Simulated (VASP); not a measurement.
These are LDA (Ceperley-Alder, Perdew-Zunger), VASP's LDA PAW potentials (set 64) (plane waves; VASP 6.6.1) values and carry that method's errors.

A VASP calculation is set up with these files.

POSCAR:
```
Fe
1
   -1.3304767399     1.3304767399     1.3304767399
    1.3304767399    -1.3304767399     1.3304767399
    1.3304767399     1.3304767399    -1.3304767399
Fe
1
Direct
  0.0000000000   0.0000000000   0.0000000000
```

**INCAR**
```
# general
SYSTEM  = Fe
PREC    = Accurate
ENCUT   = 500   # plane-wave cut-off (eV)
LREAL   = F   # projection in real space or not
LASPH   = T   # aspherical one-centre terms

# electronic loop
EDIFF   = 1E-6   # SCF stop (eV)
NELM    = 100   # most electronic steps
ALGO    = Normal   # blocked Davidson
LMAXMIX = 4   # l cut-off of mixed one-centre charges

# smearing
ISMEAR  = 1   # Methfessel-Paxton
SIGMA   = 0.1   # width (eV)

# spin
ISPIN   = 2
MAGMOM  = 2.0

# ions
IBRION  = 2   # conjugate gradients
NSW     = 40   # most ionic steps
ISIF    = 3
EDIFFG  = -0.02   # ionic stop
PSTRESS = 300   # kbar

# output
LWAVE   = F
LCHARG  = F
LORBIT  = 10
```

**KPOINTS**
```
Regular mesh
0
Gamma
 19 19 19
0 0 0
```

POTCAR, in this order: Fe (LDA.64 set). Program: vasp_std.

**Question.** Estimate the energy per atom (σ→0), cell moment, band gap (on the k-mesh).

**Answer.** 
```yaml
energy per atom (σ→0): -882.3 kJ/mol of atoms
cell_moment: 1.75 μB
band gap (on the k-mesh): none (metal, semimetal or under 0.01 eV)
```

OSZICAR:
```
...
DAV:   7    -0.916666388274E+01    0.39106E-01   -0.26366E-01  8429   0.953E+00    0.274E+00
DAV:   8    -0.915341868121E+01    0.13245E-01   -0.52262E-03  9697   0.767E-01    0.148E+00
DAV:   9    -0.914417862175E+01    0.92401E-02   -0.49955E-03  9930   0.660E-01    0.320E-01
DAV:  10    -0.914436397739E+01   -0.18536E-03   -0.11602E-03 10023   0.493E-01    0.159E-01
DAV:  11    -0.914437966583E+01   -0.15688E-04   -0.13519E-04  8556   0.192E-01    0.215E-02
DAV:  12    -0.914438337843E+01   -0.37126E-05   -0.56691E-06  6720   0.403E-02    0.150E-02
DAV:  13    -0.914438420891E+01   -0.83048E-06   -0.13853E-06  4651   0.199E-02
   1 F= -.73804088E+01 E0= -.73805338E+01  d E =-.738041E+01  mag=     1.7451
```

The crystal is ferromagnetic Fe in the bcc structure. It was relaxed first under an external pressure of 30 GPa. Real iron is hcp at this pressure; the bcc structure was kept here by symmetry. With PSTRESS set, F and E0 in the last OSZICAR line include the pV term (they are enthalpies); the energy per atom in the answer leaves it out.
